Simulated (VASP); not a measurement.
Level of theory: PBE GGA, VASP's PBE PAW potentials (set 64) (plane waves; VASP).

Gaps are without spin-orbit coupling.

| Quantity | Value |
|---|---|
| volume per atom | 27.05 Å^3/atom |
| band gap (over mesh and band path) | 0.49 eV |
| smallest direct gap (over mesh and band path) | 0.49 eV |
| Hill bulk modulus | 53.1 GPa |
| Hill shear modulus | 30.5 GPa |

Question: Which relaxed crystal gives these values?
A. BaHfO3, Pm-3m (221)
B. ZnF2, P4_2/mnm (136)
C. PbS, Fm-3m (225)
D. Se, P3_121 (152)

Answer: C, PbS, Fm-3m (225)
